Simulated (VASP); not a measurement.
Calculation: PBE GGA, VASP's PBE PAW potentials (set 64) (plane waves; VASP).

The input files of a VASP run:

### KPOINTS
```
K-points
0
gamma
2 2 2
0.5 0.5 0.5
```

**POSCAR**
```
TiSe2
1.0
  3.6312580000   0.0000000000   0.0000000000
 -1.8156290000   3.1447620000   0.0000000000
  0.0000000000   0.0000000000   6.4809300000
Ti Se
1 2
direct
  0.0000000000   0.0000000000   0.0000000000
  0.3333330000   0.6666670000   0.2399300000
  0.6666670000   0.3333330000   0.7600700000
```

### INCAR
```
! general
SYSTEM   =  TiSe2
PREC     =  Accurate
ENCUT    =  240
LREAL    =  F
LASPH    =  T

! electronic loop
EDIFF    =  1E-6
NELM     =  100
ALGO     =  Normal
LMAXMIX  =  4

! smearing
ISMEAR   =  -1
SIGMA    =  0.1

! functional
GGA      =  PE

! ions
IBRION   =  2
NSW      =  50
ISIF     =  3
EDIFFG   =  -0.01

! output
LWAVE    =  F
LCHARG   =  F
```

POTCAR, in this order: Ti_sv Se (PBE.64 set). Program: vasp_std.

At this cut-off the stress carries a Pulay error, which pulls relaxed volumes low. Energy and stress use the plane-wave basis of the starting cell.

**Question.** What does the run give for the energy per atom (σ→0), volume per atom?

**Answer.** 
| Item | Value |
|---|---|
| energy per atom (σ→0) | -6.180 eV/atom |
| volume per atom | 22.01 Å^3/atom |

### OSZICAR
```
...
DAV:   2    -0.185664564937E+02   -0.17604E-02   -0.47133E-01   120   0.514E+00    0.104E+00
DAV:   3    -0.185456220764E+02    0.20834E-01   -0.21362E-01   120   0.289E+00    0.332E-01
DAV:   4    -0.185439302304E+02    0.16918E-02   -0.16114E-02   144   0.101E+00    0.134E-01
DAV:   5    -0.185439625885E+02   -0.32358E-04   -0.66741E-04   112   0.222E-01    0.623E-02
DAV:   6    -0.185440555912E+02   -0.93003E-04   -0.17904E-04   168   0.637E-02    0.234E-02
DAV:   7    -0.185440519120E+02    0.36791E-05   -0.31526E-05   120   0.406E-02    0.518E-03
DAV:   8    -0.185440517266E+02    0.18541E-06   -0.16038E-06    48   0.995E-03
  13 F= -.18544052E+02 E0= -.18539334E+02  d E =-.624657E-03
```

The structure comes from a computed database's TiSe2 entry; how it stands against other phases isn't given here. This run relaxes it. Symmetry was kept, so distortions that lower it aren't found. The k-mesh is coarse (spacing up to 1.04 per Å, 2π included), so the numbers may not be converged in it. The run is one of a series of settings (EDIFFG = -0.01, ENCUT = 240, IBRION = 2, ISIF = 3, NSW = 50, KPOINTS 2×2×2 Γ-centred mesh shifted by (0.5, 0.5, 0.5) against the base run), some of them coarse on purpose.
